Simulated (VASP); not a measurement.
VASP runs on BW2 (space group P4/nmm) share one base input (PBE GGA, plane waves, VASP's PBE PAW potentials (set 64)) and change the settings named in each case.

INCAR:
```
SYSTEM  =  BW2
PREC  =  Accurate; ENCUT  =  400; LREAL  =  F
LASPH  =  T
EDIFF  =  1E-6; NELM  =  100; ALGO  =  Normal
LMAXMIX  =  6
ISMEAR  =  -1; SIGMA  =  0.05
GGA  =  PE
ISIF  =  2
LWAVE  =  F; LCHARG  =  F
```

KPOINTS:
```
Automatic mesh
0
Gamma
4 4 3
0 0 0
```

POSCAR:
```
BW2
1
    4.1990640000     0.0000000000     0.0000000000
    0.0000000000     4.1990640000     0.0000000000
    0.0000000000     0.0000000000     6.4071250000
W B
4 2
Direct
  0.0000000000   0.0000000000   0.0000000000
  0.5000000000   0.5000000000   0.0000000000
  0.5000000000   0.0000000000   0.2700000000
  0.0000000000   0.5000000000   0.7300000000
  0.5000000000   0.0000000000   0.7000000000
  0.0000000000   0.5000000000   0.3000000000
```

POTCAR, in this order: W_sv B (PBE.64 set). Program: vasp_std.

| change | E(σ→0) (eV/atom) | pressure (GPa) | largest force (eV/Å) | −TS (eV) |
|---|---|---|---|---|
| base run | -9.4642 | -28.14 | 0.676 | -0.0597 |
| GGA removed, POTCAR W_sv B (LDA.64 set) | -10.2507 | … | … | … |
| GGA_COMPAT = .FALSE., LNONCOLLINEAR = .TRUE., LSORBIT = .TRUE., MAGMOM = 0.0 0.0 0.0 0.0 0.0 0.0 0.0 0.0 0.0 0.0 0.0 0.0 0.0 0.0 0.0 0.0 0.0 0.0, program vasp_ncl | -10.0346 | -27.55 | 0.692 | -0.0432 |
| KPOINTS 3×3×2 Γ-centred mesh | -9.4339 | -27.80 | 0.558 | -0.0370 |

**Question.** Complete the blanks.

**Answer.** 
- GGA removed, POTCAR W_sv B (LDA.64 set), pressure (GPa): -34.82
- GGA removed, POTCAR W_sv B (LDA.64 set), largest force (eV/Å): 0.730
- GGA removed, POTCAR W_sv B (LDA.64 set), −TS (eV): -0.0648

Energies of different potentials or functionals have different zeros.  Unless said otherwise, spin-orbit coupling is left out, though it shifts the bands of the heavy elements here. At 400 eV the pressure can carry a Pulay error. The k-mesh is not converged: the largest force and −TS change more between the two meshes than between PBE and LDA, so their LDA values hold for the 4×4×3 mesh only and their small shifts from PBE say little about the functional.

Left out are runs that ran out of time, are held back, or changed the cell or the kind of run, fixed moments of cells without a moment, rows past the twelfth, gaps on odd meshes, pressures of charged cells and columns that move by less than the noise.

The structure was generated: BW2 was put into an ordered model structure, which need not be its known phase. The cell was not relaxed at this level: forces remain on its atoms, and the large negative pressures show that it is stretched well past its equilibrium volume.
